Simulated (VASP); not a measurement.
Data:

```
Bi
1.0
    4.24102    -2.28895     0.01650
    4.24102     2.28895     0.01650
    2.99099     0.00000     3.77885
Bi
2
Direct
  0.23347   0.23347   0.23347
  0.76653   0.76653   0.76653
```

Method: optB88-vdW, VASP's PBE PAW potentials (set 64) (plane waves; VASP). Settings: 520 eV cut-off, 11×11×11 Γ-centred mesh, tetrahedra with Blöchl corrections, potentials Bi_d.

Unless said otherwise, spin-orbit coupling is left out, though it shifts the bands of the heavy elements here.

**Question.** Tabulate the total density of states (states/eV per cell) against energy (eV; zero at the valence-band maximum or, without a gap, the Fermi level).

**Answer.** 
```
E (eV) | DOS (states/eV)
    -9.99 | ###################### 1.39
    -9.64 | ######################### 1.56
    -9.29 | ############# 0.84
    -8.94 | ######## 0.52
    -8.60 | ##### 0.34
    -8.25 | ### 0.21
    -7.90 | ## 0.10
    -7.55 |  0.00
    -7.20 |  0.00
    -6.85 |  0.00
    -6.50 |  0.00
    -6.15 |  0.00
    -5.80 |  0.00
    -5.46 |  0.00
    -5.11 |  0.00
    -4.76 |  0.00
    -4.41 |  0.00
    -4.06 | ######### 0.60
    -3.71 | ############### 0.92
    -3.36 | ################## 1.11
    -3.13 | ################### 1.22
    -2.78 | ############################ 1.77
    -2.43 | ############################## 1.88
    -2.08 | ############################## 1.87
    -1.74 | ############################## 1.89
    -1.39 | ############################## 1.89
    -1.04 | ############################# 1.83
    -0.69 | ########################## 1.65
    -0.34 | ################ 0.98
     0.01 |  0.01
     0.36 | ## 0.12
     0.70 | #################### 1.25
     1.05 | ########################### 1.72
     1.40 | ##################### 1.34
     1.75 | ##################### 1.32
     2.10 | ##################### 1.35
     2.45 | ####################### 1.44
     2.80 | ############################## 1.87
     3.15 | ################### 1.22
     3.49 | #################### 1.25
```
Within 2 eV below the Fermi level the largest weight inside VASP's projection spheres is Bi p.

The compound is Bi in the a7 structure. It was relaxed first.
